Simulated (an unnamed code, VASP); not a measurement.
# Na2MgSi3O8 (glassy Na2MgSi3O8): VASP beside the unnamed code, part 2 of 2

One calculation is typed for both programs; each brings its own data sets. How far apart do they land? Of the first pair: The structure shown is the start of the unnamed-code relaxation below; VASP solves that cell, so the two are compared at the walk's first step.

VASP 6.6.1 and the unnamed code.

So far. Step 3 (VASP: single point, PBE, start cell, pair 1): The run ends at a pressure of 4.36 GPa, with forces up to 7.2 eV/Å.

## Step 5: unnamed code: relaxation, PBE

This run makes the geometry at which the two programs are then compared. The cell compared in this pair holds 1494.68 Å³, against 1405.99 Å³ for the pair before.

The structure compared here is the end of the unnamed-code relaxation.

This is the run of step 2 again, met here at its other cell.

## Step 6: VASP: single point, PBE, relaxed cell, pair 2

The same cell, functional, mesh and smearing now go to VASP, with its own data sets.

File INCAR:

```
SYSTEM = Na2MgSi3O8
PREC = Accurate
ENCUT = 600
EDIFF = 1E-06
NELM = 120
ISMEAR = -1
SIGMA = 0.05
LREAL = Auto
ALGO = Normal
GGA = PE
NBANDS = 384
LORBIT = 11
LWAVE = .FALSE.
LCHARG = .FALSE.
ISIF = 2
LASPH = .TRUE.
GGA_COMPAT = .FALSE.
EFERMI = MIDGAP
NCORE = 4
```

File POSCAR:

```
Na2MgSi3O8
1.0
   11.8385910000      0.2598170000      0.0279670000
    0.2598170000     11.0605550000      0.1735190000
    0.0279670000      0.1735190000     11.4235050000
Mg Na O Si
8 16 64 24
Direct
    0.4834000000      0.6348500000      0.2154400000
    0.5092200000      0.0605700000      0.3590200000
    0.3883100000      0.0536000000      0.5920000000
    0.2433700000      0.7910000000      0.7820000000
    0.6989900000      0.8123700000      0.3137000000
    0.4979500000      0.6510500000      0.6749000000
    0.9866800000      0.4733600000      0.5004100000
    0.0518000000      0.4042400000      0.9860000000
    0.9041400000      0.1896500000      0.7454300000
    0.3109200000      0.5953900000      0.5308600000
    0.4670200000      0.9250700000      0.1343300000
    0.7612300000      0.6421500000      0.5581000000
    0.0164200000      0.6972900000      0.9098100000
    0.1123600000      0.0027700000      0.5714700000
    0.8323500000      0.2086400000      0.0373100000
    0.2265100000      0.5520800000      0.7910300000
    0.6676900000      0.0922500000      0.7256200000
    0.6032700000      0.8817800000      0.5766500000
    0.9745600000      0.3179400000      0.2381000000
    0.6753900000      0.0003300000      0.0533400000
    0.8712200000      0.2238100000      0.4664000000
    0.5185400000      0.5630800000      0.9525500000
    0.2646100000      0.9886200000      0.2689500000
    0.2724000000      0.5250100000      0.1339400000
    0.4979900000      0.0518800000      0.9339500000
    0.1330500000      0.0412500000      0.9817800000
    0.1337700000      0.6778200000      0.2602200000
    0.2797300000      0.3794100000      0.4490400000
    0.1253200000      0.6964200000      0.4935200000
    0.2277400000      0.3476700000      0.6677000000
[... 76 atom lines left out ...]
    0.8186600000      0.5222800000      0.3420200000
    0.8725600000      0.9512900000      0.8811900000
    0.0095800000      0.9790000000      0.3019500000
    0.7904400000      0.4847900000      0.8964900000
    0.6099000000      0.3730700000      0.7483500000
    0.7115200000      0.1759900000      0.2701800000
```

File KPOINTS:

```
Automatic mesh
0
Gamma
1 1 1
0 0 0
```

PAW data sets: Mg, Na_pv, O and Si (PBE family, release 64).

The run is started by

```console
> mpirun -np 16 vasp_gam
```

Output:

```text
[... set-up lines as in an earlier step ...]
 entering main loop
       N       E                     dE             d eps       ncg     rms          rms(c)
DAV:   1     0.890096181662E+04    0.89010E+04   -0.34689E+05   768   0.195E+03
DAV:   2     0.608240686696E+03   -0.82927E+04   -0.78323E+04   856   0.511E+02
DAV:   3    -0.779305902224E+03   -0.13875E+04   -0.13485E+04   824   0.220E+02
DAV:   4    -0.877118331843E+03   -0.97812E+02   -0.96714E+02   984   0.627E+01
[...]
DAV:  18    -0.764321295010E+03   -0.43242E-05   -0.10644E-04   872   0.198E-02    0.170E-02
DAV:  19    -0.764321293591E+03    0.14193E-05   -0.10760E-05   864   0.920E-03    0.950E-03
DAV:  20    -0.764321293439E+03    0.15137E-06   -0.92133E-06   816   0.706E-03
   1 F= -.76432129E+03 E0= -.76432129E+03  d E =-.142411E-09
```

Parts of OUTCAR (step 6):

```text
  Total       -1.1235268     -0.9947290     -1.3883877     -0.1931936      0.1520710     -0.0036215
  in kB       -1.2043341     -1.0662728     -1.4882446     -0.2070887      0.1630084     -0.0038820
  external PRESSURE =      -1.2529505 kB  Pullay stress =       0.0000000 kB

  FREE ENERGIE OF THE ION-ELECTRON SYSTEM (eV)
  ---------------------------------------------------
  free  energy   TOTEN  =      -764.3212934394 eV

  energy  without entropy=     -764.3212934392  energy(sigma->0) =     -764.32129344

[... 3 further parts left out ...]
[key lines of the parts left out:]
E-fermi :   3.8389
```

The run ends at a pressure of -0.13 GPa, with forces up to 0.12 eV/Å.

## Step 7: Differences

What differs besides the data sets and the points named for the pairs above, as far as they apply: the data sets hold 704 valence electrons in the unnamed code (on its default PAW (the set named soft_2) files) and 608 in VASP; the cutoff is 420 eV in the unnamed code and 600 eV in VASP (PREC = Accurate, projectors in real space). Total energies have different zeros and are not compared.

Compared:

```
              quantity  unnamed  VASP  difference
        pressure (GPa)    0.00  -0.13       +0.13
gap on the k mesh (eV)   2.456  2.429      +0.026
```

Forces on 8 of the 112 atoms, those with the largest forces and the largest differences (eV/Å; atoms numbered as in POSCAR):

| atom | unnamed code x, y, z | VASP x, y, z |
| --- | --- | --- |
| O39 | 0.000, 0.005, 0.000 | -0.051, 0.107, -0.008 |
| O41 | 0.000, 0.000, 0.000 | -0.089, 0.001, 0.029 |
| O44 | 0.002, 0.000, -0.002 | 0.091, -0.007, -0.020 |
| O48 | 0.000, -0.001, 0.000 | -0.056, -0.036, -0.067 |
| O51 | 0.000, 0.000, -0.007 | -0.042, 0.088, -0.019 |
| O62 | 0.004, -0.002, 0.005 | 0.023, 0.098, -0.026 |
| O81 | -0.001, 0.004, -0.001 | 0.064, -0.062, -0.045 |
| Si111 | -0.007, 0.009, -0.002 | 0.048, -0.076, -0.016 |

The forces differ by 31 meV/Å r.m.s., where the r.m.s. force is 0.004 eV/Å in the unnamed code and 0.031 eV/Å in VASP: the atoms lie near their places of rest in the unnamed code, so a percentage would say little (all taken over all components). A gap on the mesh is an upper bound, since the band edges may lie between its points.

## Step 8: Results

```
r.m.s. force difference (single point, PBE, start cell, pair 1)   : 2.4 % of the r.m.s. force
r.m.s. force difference (single point, PBE, relaxed cell, pair 2) : 31 meV/Å
```

**Reading.** The r.m.s. force difference is 31 meV/Å (single point, PBE, relaxed cell, pair 2), beyond the 12 meV/Å picked in this series as the mark of a large difference. The data sets hold unlike numbers of valence electrons (704 in the unnamed code and 608 in VASP), so part of the differences may come from the potentials. What causes the difference of the single point, PBE, relaxed cell, pair 2 pair stays open here. Such differences can come from data sets, numerical settings and the points named under the comparisons, not from the functional's error against experiment.

[Lines on the potential files, build, host, timing and source positions are cut from VASP's logs without a mark.]

[Logs are printed without paths, hosts, clocks, repeated set-up lines and the standing remarks that a program may print on its own settings, such as how far it seeks lower states.]

[Hosts, paths, dates, database ids (printed as entryN), source tags and the programs' standing remarks are cut or masked in the printed files.]

[VASP runs that did not converge can be left out without a line of their own.]
